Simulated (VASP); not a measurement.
Data:

```xyz
2
Lattice="2.7560 0.0000 0.0000 0.0000 2.7560 0.0000 0.0000 0.0000 2.7560" Properties=species:S:1:pos:R:3 pbc="T T T"
Pb     0.0000     0.0000     0.0000
O      1.3780     1.3780     1.3780
```

Computed with PBEsol GGA, VASP's PBE PAW potentials (set 64) (plane waves; VASP). Run with 520 eV cut-off, 9×9×9 Γ-centred mesh, Gaussian smearing of 0.050 eV, potentials Pb_d O.

Energy and stress use the plane-wave basis of the starting cell.

**Question.** The ions, cell shape and volume are relaxed. Predict the relaxed structure.

**Answer.** 
```xyz
2
Lattice="3.1287 0.0000 0.0000 0.0000 3.1287 0.0000 0.0000 0.0000 3.1287" Properties=species:S:1:pos:R:3 pbc="T T T"
Pb     0.0000     0.0000     0.0000
O      1.5643     1.5643     1.5643
```
Space group Pm-3m (221), at a tolerance of 0.03 Å.

**Question.** How do energy and volume change from the first to the last step?

**Answer.** The energy (σ→0) changes by -1265.6 meV/atom and the volume by +46.3 %, in 5 ionic steps.

The structure was generated: PbO was put into the CsCl type type (Pm-3m), which need not be its known phase. This run relaxes it. Symmetry was kept, so distortions that lower it aren't found.
